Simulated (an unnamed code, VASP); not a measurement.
# Cross-check of Sn (stanene bilayer, AA') between VASP and the unnamed code

Wanted: the spread between two codes on one cell, functional and k mesh.

Program: the unnamed code. Level of theory: plane waves, with VASP 6.6.1 beside it; single point at PBE with D3(BJ). Results are calculated unless marked as measured.

**1. Starting point**

The cell holds 4 atoms: 4 Sn. Its edges and angles: a = 4.617 Å, b = 4.617 Å, c = 22.700 Å, α = 90.0°, β = 90.0°, γ = 120.0°. Vacuum lies along c.

Coordinates:

```cif
data_structure
_symmetry_space_group_name_H-M 'P 1'
_symmetry_Int_Tables_number 1
_cell_length_a 4.6175
_cell_length_b 4.6175
_cell_length_c 22.7000
_cell_angle_alpha 90.000
_cell_angle_beta 90.000
_cell_angle_gamma 120.000
_cell_volume 419.14
loop_
_atom_site_label
_atom_site_type_symbol
_atom_site_fract_x
_atom_site_fract_y
_atom_site_fract_z
_atom_site_occupancy
Sn1 Sn 0.66667 0.33333 0.39174 1
Sn2 Sn 0.33333 0.66667 0.43496 1
Sn3 Sn 0.33333 0.66667 0.56504 1
Sn4 Sn 0.66667 0.33333 0.60826 1
```

**2. VASP: single point, PBE with D3(BJ)**

A single point gives forces, pressure and levels at one fixed geometry, so differences don't come from the geometry; what else differs is listed under the comparison.

Lines of VASP's logs that name or quote its potential files are left out.

File INCAR:

```
SYSTEM = Sn
PREC = Normal
ENCUT = 300
EDIFF = 1E-06
NELM = 120
ISMEAR = -1
SIGMA = 0.05
LREAL = .FALSE.
ALGO = Fast
GGA = PE
IVDW = 12
NBANDS = 22
LORBIT = 11
LWAVE = .FALSE.
LCHARG = .TRUE.
LASPH = .TRUE.
IDIPOL = 3
LDIPOL = .TRUE.
DIPOL = 0.5 0.5 0.5
LVHAR = .TRUE.
LVACPOTAV = .TRUE.
LELF = .TRUE.
NEDOS = 1500
```

File POSCAR:

```
Sn
1.0
    4.6174615287      0.0000000000      0.0000000000
   -2.3087307644      3.9988389849      0.0000000000
    0.0000000000      0.0000000000     22.7000000000
Sn
4
Direct
    0.6666666667      0.3333333333      0.3917407394
    0.3333333333      0.6666666667      0.4349582470
    0.3333333333      0.6666666667      0.5650417530
    0.6666666667      0.3333333333      0.6082592606
```

File KPOINTS:

```
Automatic mesh
0
Gamma
12 12 1
0 0 0
```

Potentials, in the order of the species: Sn (PBE family, release 64).

Started as:

```bash
$ mpirun -np 2 vasp_std
```

Numbers of over 12 decimals in the logs are rounded to 6 here.

Log:

```text
[banner, memory and clock lines left out]
running    2 mpi-ranks, on    1 nodes
 distrk:  each k-point on    2 cores,    1 groups
 distr:  one band on    1 cores,    2 groups

 POSCAR found type information on POSCAR Sn
 POSCAR found :  1 types and       4 ions
 LDA part: xc-table for (Slater+PW92), standard interpolation
 POSCAR, INCAR and KPOINTS ok, starting setup
 FFT: planning ... GRIDC
 FFT: planning ... GRID_SOFT
 FFT: planning ... GRID
 WAVECAR not read
 entering main loop
       N       E                     dE             d eps       ncg     rms          rms(c)
DAV:   1     0.591600482690E+02    0.59160E+02   -0.29280E+03   836   0.307E+02
DAV:   2    -0.809081570045E+01   -0.67251E+02   -0.62555E+02  1112   0.693E+01
DAV:   3    -0.139802624708E+02   -0.58894E+01   -0.57620E+01  1060   0.233E+01
DAV:   4    -0.140687919588E+02   -0.88529E-01   -0.88410E-01  1042   0.343E+00
DAV:   5    -0.140704359356E+02   -0.16440E-02   -0.16439E-02  1116   0.514E-01    0.395E+00
RMM:   6    -0.139218854488E+02    0.14855E+00   -0.38425E-02   928   0.673E-01    0.236E+00
RMM:   7    -0.138490885325E+02    0.72797E-01   -0.88633E-02  1113   0.113E+00    0.216E-01
RMM:   8    -0.138491866798E+02   -0.98147E-04   -0.94362E-03  1049   0.442E-01    0.962E-02
RMM:   9    -0.138485649229E+02    0.62176E-03   -0.22819E-03  1089   0.199E-01    0.294E-02
RMM:  10    -0.138486189848E+02   -0.54062E-04   -0.45159E-04  1096   0.876E-02    0.218E-02
RMM:  11    -0.138488232649E+02   -0.20428E-03   -0.28742E-04  1101   0.494E-02    0.140E-02
RMM:  12    -0.138490086007E+02   -0.18534E-03   -0.38627E-05  1094   0.236E-02    0.832E-03
RMM:  13    -0.138493350312E+02   -0.32643E-03   -0.44149E-05  1158   0.222E-02    0.369E-03
RMM:  14    -0.138493557828E+02   -0.20752E-04   -0.34879E-06  1037   0.731E-03    0.216E-03
RMM:  15    -0.138494117397E+02   -0.55957E-04   -0.32834E-06  1064   0.539E-03    0.900E-04
RMM:  16    -0.138494190844E+02   -0.73447E-05   -0.45230E-07   966   0.229E-03    0.596E-04
RMM:  17    -0.138494263507E+02   -0.72663E-05   -0.74079E-07  1030   0.185E-03    0.329E-04
RMM:  18    -0.138494306970E+02   -0.43463E-05   -0.74980E-08   830   0.722E-04    0.171E-04
RMM:  19    -0.138494369595E+02   -0.62625E-05   -0.14099E-07   876   0.833E-04    0.106E-04
RMM:  20    -0.138494390675E+02   -0.21080E-05   -0.42498E-08   822   0.657E-04    0.441E-05
RMM:  21    -0.138494392478E+02   -0.18037E-06   -0.15800E-09   702   0.508E-04
|                                                                             |
|           W    W    AA    RRRRR   N    N  II  N    N   GGGG   !!!           |
|           W    W   A  A   R    R  NN   N  II  NN   N  G    G  !!!           |
|           W    W  A    A  R    R  N N  N  II  N N  N  G       !!!           |
|           W WW W  AAAAAA  RRRRR   N  N N  II  N  N N  G  GGG   !            |
|           WW  WW  A    A  R   R   N   NN  II  N   NN  G    G                |
|           W    W  A    A  R    R  N    N  II  N    N   GGGG   !!!           |
|                                                                             |
|     Did not find any points to average over, which means that no vacuum     |
|     field-free region was found. Please increase the size of  your cell     |
|     in the dimension of the dipole correction to obtain accurate            |
|     workfunction values.                                                    |
|                                                                             |

   1 F= -.14736012E+02 E0= -.14722775E+02  d E =-.264747E-01
```

Hardware: 2 MPI ranks of Intel Xeon 6975P-C (Granite Rapids), shared host.

OUTCAR, selected parts (step 2):

```text
ion  position               nearest neighbor table
   1  0.667  0.333  0.392-   2 2.84   2 2.84   2 2.84
   2  0.333  0.667  0.435-   1 2.84   1 2.84   1 2.84   3 2.95
   3  0.333  0.667  0.565-   4 2.84   4 2.84   4 2.84   2 2.95
   4  0.667  0.333  0.608-   3 2.84   3 2.84   3 2.84

  LATTYP: Found a hexagonal cell.
 ALAT       =     4.6174615287
 C/A-ratio  =     4.9161210892

 Subroutine GETGRP returns: Found 12 space group operations
 (whereof 12 operations were pure point group operations)

The static configuration has the point symmetry D_3h.

 Found     19 irreducible k-points:

   k-points           NKPTS =     19   k-points in BZ     NKDIM =     19   number of bands    NBANDS=     22

   dimension x,y,z NGX =    20 NGY =   20 NGZ =   96
   dimension x,y,z NGXF=    40 NGYF=   40 NGZF=  192

   ENCUT  =  300.0 eV  22.05 Ry    4.70 a.u.   6.52  6.52 32.06*2*pi/ulx,y,z

   NELECT =      16.0000    total number of electrons

 k-points in reciprocal lattice and weights: Automatic mesh
   0.00000000  0.00000000  0.00000000       0.007
   0.08333333  0.00000000  0.00000000       0.042
   0.16666667  0.00000000  0.00000000       0.042
   0.25000000  0.00000000  0.00000000       0.042
   0.33333333  0.00000000  0.00000000       0.042
   0.41666667  0.00000000  0.00000000       0.042
   0.50000000  0.00000000  0.00000000       0.021
   0.08333333  0.08333333  0.00000000       0.042
   0.16666667  0.08333333  0.00000000       0.083
[...]
0.33333333  0.25000000  0.00000000       0.083
   0.33333333  0.33333333  0.00000000       0.014

 dipolmoment           0.000000      0.000000      0.000000 electrons x Angstroem

 average (electrostatic) potential at core
       1 -50.9005       2 -50.8922       3 -50.8922       4 -50.9005

 E-fermi :  -2.0047

 k-point     1 :       0.0000    0.0000    0.0000
  band No.  band energies     occupation
    ...
      2     -10.8528      2.00000
      3      -6.4685      2.00000
      4      -4.0935      2.00000
      5      -2.2677      1.98966
      6      -2.2677      1.98966
      7      -1.6999      0.00449
      8      -1.6999      0.00449
      9      -1.4821      0.00006
     10      -0.8947      0.00000
     11      -0.6135      0.00000
    ...

 k-point     2 :       0.0833    0.0000    0.0000
  band No.  band energies     occupation
    ...
      3      -6.4958      2.00000
      4      -4.2614      2.00000
      5      -2.9659      2.00000
      6      -2.3964      1.99921
      7      -2.2001      1.96064
      8      -1.8295      0.05832
      9      -0.8281      0.00000
     10      -0.6511      0.00000
     11      -0.2804      0.00000
     12       0.9297      0.00000
    ...

 k-point     3 :       0.1667    0.0000    0.0000
  band No.  band energies     occupation
    ...
      4      -4.8304      2.00000
      5      -3.7644      2.00000
      6      -2.6928      2.00000
      7      -2.5462      1.99996
      8      -2.1284      1.84455
      9      -0.9112      0.00000
     10      -0.2865      0.00000
     11       0.2093      0.00000
     12       1.1999      0.00000
     13       1.6742      0.00000
    ...

 Edisp (eV)   -0.88657

  Total      -0.03063    -0.03063    -0.01579     0.00000    -0.00000    -0.00000
  in kB      -0.11710    -0.11710    -0.06036     0.00000    -0.00000    -0.00000
  external pressure =       -0.10 kB  Pullay stress =        0.00 kB

  energy-cutoff  :      300.00
  volume of cell :      419.14
      direct lattice vectors                 reciprocal lattice vectors
     4.617461529  0.000000000  0.000000000     0.216569211  0.125036292  0.000000000
    -2.308730764  3.998838985  0.000000000     0.000000000  0.250072585  0.000000000
     0.000000000  0.000000000 22.700000000     0.000000000  0.000000000  0.044052863

 POSITION                                       TOTAL-FORCE (eV/Angst)
 -----------------------------------------------------------------------------------
      2.30873      1.33295      8.89251         0.000000     -0.000000     -0.006041
     -0.00000      2.66589      9.87355        -0.000000      0.000000      0.012306
     -0.00000      2.66589     12.82645        -0.000000      0.000000     -0.012306
      2.30873      1.33295     13.80749        -0.000000      0.000000      0.006041
 -----------------------------------------------------------------------------------
    total drift:                                0.000000     -0.000000      0.000000

  FREE ENERGIE OF THE ION-ELECTRON SYSTEM (eV)
  ---------------------------------------------------
  free  energy   TOTEN  =       -14.7360120040 eV

  energy  without entropy=      -14.7095372575  energy(sigma->0) =      -14.72277463

 vacuum level on the upper side and lower side of the slab         2.447         2.447

 total charge
# of ion       s       p       d       tot
------------------------------------------
    1        1.467   1.499   0.069   3.035
    2        1.427   1.621   0.090   3.137
    3        1.427   1.621   0.090   3.137
    4        1.467   1.499   0.069   3.035
--------------------------------------------------
tot          5.788   6.240   0.317  12.345

[... 3 further parts left out ...]
```

Dispersion corrections of this kind ignore metallic screening and tend to overbind metals. The data set Sn keeps the semicore shell frozen, which is cheaper and a little less accurate.

**3. The unnamed code: single point, PBE with D3(BJ)**

The unnamed code runs on its default PAW (the set named soft_2) files.

The same cell, functional, mesh and smearing now go to the unnamed code, which takes its cutoff from its data sets.

File input.yaml:

```yaml
crystal:
  lattice:
    - [4.6174615287, 0.0, 0.0]
    - [-2.3087307644, 3.9988389849, 0.0]
    - [0.0, 0.0, 22.7]
  atoms:
    - { symbol: Sn, position: [0.6666666667, 0.3333333333, 0.3917407394] }
    - { symbol: Sn, position: [0.3333333333, 0.6666666667, 0.434958247] }
    - { symbol: Sn, position: [0.3333333333, 0.6666666667, 0.565041753] }
    - { symbol: Sn, position: [0.6666666667, 0.3333333333, 0.6082592606] }
hamiltonian:
  xc: pbe
  pseudopotentials: { kind: paw }
  dispersion: d3bj
kpoints:
  mp_grid: { grid: [12, 12, 1] }
scf:
  occupations: { method: fermi_dirac, width: 0.05 }
  n_extra_bands: 5
efield:
  axis: 3
  dipole_correction: true
  ramp_width: 0.04
output:
  forces: true
  eigenvalues: true
```

Started as:

```bash
$ dft run input.yaml --threads 2 --pin off --max-ram 4608MiB --backend cpu --events-out ev --progress --plain --runs-dir out
```

Log:

```text
scf.n_extra_bands = 5 over 28 filled bands (N_el = 56.0): the run solves 33 bands
Engine: dft, aarch64-unknown-linux-gnu
Pseudopotentials: kind: paw
Pseudopotential: Sn, paw, valence charge 14, recommended cutoff 420 eV (normal), Sn.paw
Functional definition: PBE
  parameter kappa = 0.804
  parameter beta = 0.066725
  exchange = pbe_x(kappa = kappa, mu = beta*pi^2/3)
  correlation = pbe_c(beta = beta)
Crystal: 4 atoms, lattice volume = 419.144 Å³
Basis set: ecut = 420 eV, 8205 PW (Γ), exchange–correlation on 64×64×320 points (8 copies of the dense FFT grid, shifted against one another)
Bands: 33, of which v1, the nominal top of the filled ones, is band 28 counted from 1 (27 counted from 0)
Symmetry: 6 space group operations
k-points: 19 of 144 (time reversal used)
Non-local potential: Sn, projectors of the file, l = 0: 2, l = 1: 2, l = 2: 2, l = 3: 2
PAW form: soft (Blöchl's): semilocal exchange-correlation on the pseudo side does not see the compensation charge
PAW one-centre angular grid: Sn, 590 points (default); XC on 64 Gauss nodes
Initial density: superposition of atomic densities (neutral atoms: chi_scale 0, normalization atom), corrected by the library's trained network
Initial wavefunctions: pseudopotential atomic-orbital guess
Functional: x = pbe(κ = 0.804, μ = 0.219515), c = pbe(β = 0.066725)
SCF iter   1: F=—  HF=-24096.265091 eV  |F-HF|=—  |Δ(HF+E_count)|=         —  Δρ=1.79e-3  dr2=4.41e-2  ethr=1.77e-3  p=-0.000 e·Å  D=-2.73e-14 V/Å  ΔV_dip=0.00 eV  dr2_dipole=5.18e-8  V_vac-E_F(+/−)=4.56/4.56 eV  ⟨swp⟩=8.3  Hψ=3057  notcnv=0
efield: sawtooth ramp at fractional position 0.9800 (placed from the atoms, in the widest stretch of the axis that holds none; the zero of the levels goes with the place), width 0.0400; the density the first Hamiltonian is built on has a dipole p = -0.000 e·Å; the dipole correction subtracts the counter field D = -2.73e-14 V/Å, which shifts the + side's vacuum level by +0.00 eV against the − side's; the planar-averaged density in the ramp window peaks in size at 6.9e-6 e/Å³
preconditioner: auto → LDOS  [metal: Δε(μ)=0.046 eV  Ē_g=18.623 eV  σ=0.050 eV  W_gap=0.23  n_scr=68 (ndim 8)  ℏωp=13.6 eV  f_vac=0.617  D(μ)=3.04/eV (n_scr^D=8)  β→1.0]
SCF iter   2: F=—  HF=-24096.261116 eV  |F-HF|=—  |Δ(HF+E_count)|=   3.98e-3  Δρ=1.31e-3  dr2=1.07e-2  ethr=7.88e-5  p=-0.000 e·Å  D=-1.02e-5 V/Å  ΔV_dip=0.00 eV  dr2_dipole=7.36e-8  V_vac-E_F(+/−)=4.46/4.46 eV  ⟨swp⟩=2.9  Hψ=1505  notcnv=0
SCF iter   3: F=—  HF=-24096.259848 eV  |F-HF|=—  |Δ(HF+E_count)|=   1.27e-3  Δρ=5.98e-4  dr2=3.39e-3  ethr=1.90e-5  p=-0.000 e·Å  D=-2.39e-6 V/Å  ΔV_dip=0.00 eV  dr2_dipole=2.28e-9  V_vac-E_F(+/−)=4.47/4.47 eV  ⟨swp⟩=2.0  Hψ=1254  notcnv=0
SCF iter   4: F=—  HF=-24096.259165 eV  |F-HF|=—  |Δ(HF+E_count)|=   6.83e-4  Δρ=2.29e-4  dr2=6.72e-4  ethr=6.06e-6  p=0.000 e·Å  D=2.19e-6 V/Å  ΔV_dip=-0.00 eV  dr2_dipole=4.74e-9  V_vac-E_F(+/−)=4.47/4.47 eV  ⟨swp⟩=2.5  Hψ=1159  notcnv=0
SCF iter   5: F=—  HF=-24096.259040 eV  |F-HF|=—  |Δ(HF+E_count)|=   1.25e-4  Δρ=4.92e-5  dr2=2.35e-5  ethr=1.20e-6  p=0.000 e·Å  D=1.04e-6 V/Å  ΔV_dip=-0.00 eV  dr2_dipole=9.26e-10  V_vac-E_F(+/−)=4.46/4.46 eV  ⟨swp⟩=2.7  Hψ=1150  notcnv=0
SCF iter   6: F=—  HF=-24096.259060 eV  |F-HF|=—  |Δ(HF+E_count)|=   1.97e-5  Δρ=1.02e-5  dr2=1.15e-6  ethr=4.20e-8  p=0.000 e·Å  D=3.22e-7 V/Å  ΔV_dip=-0.00 eV  dr2_dipole=7.15e-11  V_vac-E_F(+/−)=4.46/4.46 eV  ⟨swp⟩=2.7  Hψ=1133  notcnv=0
SCF iter   7: F=-24096.259061 eV  HF=-24096.259060 eV  |F-HF|=4.86e-8  |Δ(HF+E_count)|=   7.61e-7  Δρ=2.26e-6  dr2=3.55e-8  ethr=1.79e-10  p=-0.000 e·Å  D=-3.07e-8 V/Å  ΔV_dip=0.00 eV  dr2_dipole=2.71e-12  V_vac-E_F(+/−)=4.46/4.46 eV  ⟨swp⟩=6.7  Hψ=3276  notcnv=0
SCF 1 converged in 7 iterations: F = -24096.259061 eV  dr2 = 3.55e-8
  greatest PAW one-centre occupation: 0.991 electrons in one spin orbital (limit 2), on the Sn atom at site 3 (counted from 0), in its partial waves of l = 2
SCF converged after 7 iterations
Free energy (F): -24096.259061 eV
Harris-Foulkes:  -24096.259060 eV  (|F-HF|=4.86e-8)
Internal energy: -24096.232139 eV  (E = F + TS)
E sigma→0 (E₀):  -24096.245600 eV
Entropy (-TS):   -0.026921 eV (-6.730 meV/atom)
Fermi energy:    -0.598484 eV
Dipole field:    D = 0.000002 V/Å  (p = 0.000003 e·Å, saw-weighted, corrected)
Work function:   Φ+ = 4.4592 eV   Φ− = 4.4593 eV
Levels:          The Fermi level and band energies are counted from a zero that moves with the ramp; work functions are not
--- Per-component energies (eV) ---
  E_band       = -937.577021
  E_kinetic    = 744.950092
  E_local      = -31794.318560  (includes V_loc(G=0)·N_el)
  E_nonlocal   = -129.025400
  E_hartree    = 16022.245855
  E_xc         = -1526.997600
  E_vxc        = -379.841009  (∫ρ·V_xc dr)
  E_paw        = -16546.802622  (= ΣΔE_a)
  E_vpaw       = -1423.817441  (= ΣTr[D̂ρ^β])
  E_aug_tail   = -0.000002  (compensation charges beyond the density's cutoff)
  E_efield     = 0.000000  (sawtooth field / dipole correction)
  E_vefield    = 0.000000  (∫n·V_field dr)
  E_ewald      = 9134.602804
  E_disp       = -0.886706  (pairwise vdW)
  E_smearing   = -0.026921  (= −TS)
  E_closure    = 0.000000  (closes the sum)
  Σ components = -24096.259061   (vs F -24096.259061, Δ=0.00e0)
--- Forces (eV/Å), atoms counted from 1 ---
  atom   1  Sn     0.00000000    -0.00000000    -0.00519274
  atom   2  Sn     0.00000000     0.00000000     0.01262589
  atom   3  Sn    -0.00000000     0.00000000    -0.01262467
  atom   4  Sn     0.00000000    -0.00000000     0.00519169
  max |Σ_I F_I| component: 1.72e-7 eV/Å
--- Band table (eV; the first three rows and the last of 19) ---
  k-point 0: bands = [... 24 lower, -0.8501, -0.8501, -0.2846, -0.2846, -0.0588, 0.5295, 0.7881, 2.4262, ... 1 higher]
  k-point 1: bands = [... 24 lower, -1.5434, -0.9783, -0.7797, -0.4136, 0.5928, 0.7487, 1.1376, 2.3442, ... 1 higher]
  k-point 2: bands = [... 24 lower, -2.3394, -1.2737, -1.1299, -0.7114, 0.4918, 1.1323, 1.6260, 2.6137, ... 1 higher]
  k-point 18: bands = [... 24 lower, -3.4619, -2.8686, -2.1435, -1.1312, -0.0422, 1.6865, 2.3265, 3.9590, ... 1 higher]
```

It took 19 s on 2 threads of Arm Neoverse N1, shared host; peak memory 0.58 GiB; 37 s of CPU time.

The column dr2 measures how far the density is from self-consistency, as an energy; F and HF (Harris–Foulkes) agree once it is small.

**4. Comparison**

Known differences besides the PAW data sets themselves: the data sets hold 56 valence electrons in the unnamed code (default PAW (the set named soft_2) files) and 16 in VASP; the cutoff is 420 eV in the unnamed code and 300 eV in VASP (PREC = Normal). Total energies have different zeros and are not compared.

The two programs side by side:

```tsv
quantity	unnamed code	VASP	difference
work function, lower of the two faces (eV)	4.46	4.45	+0.01
work function, higher of the two faces (eV)	4.46	4.45	+0.01
```

**5. Summary of results**

| Property | Result |
| --- | --- |
| difference in work function, higher of the two faces (single point, PBE with D3(BJ)) | 0.0076 eV |

The difference in work function, higher of the two faces is 0.0076 eV (single point, PBE with D3(BJ)). Differences of this kind measure data sets and numerical settings, not the functional's error against experiment.

[Lines on the potential files, build, host, timing and source positions are cut from VASP's logs without a mark.]

[Logs are printed without paths, hosts, clocks, repeated set-up lines and the standing remarks that a program may print on its own settings, such as how far it seeks lower states.]

[Hosts, paths, dates, database ids (printed as entryN), source tags and the programs' standing remarks are cut or masked in the printed files.]
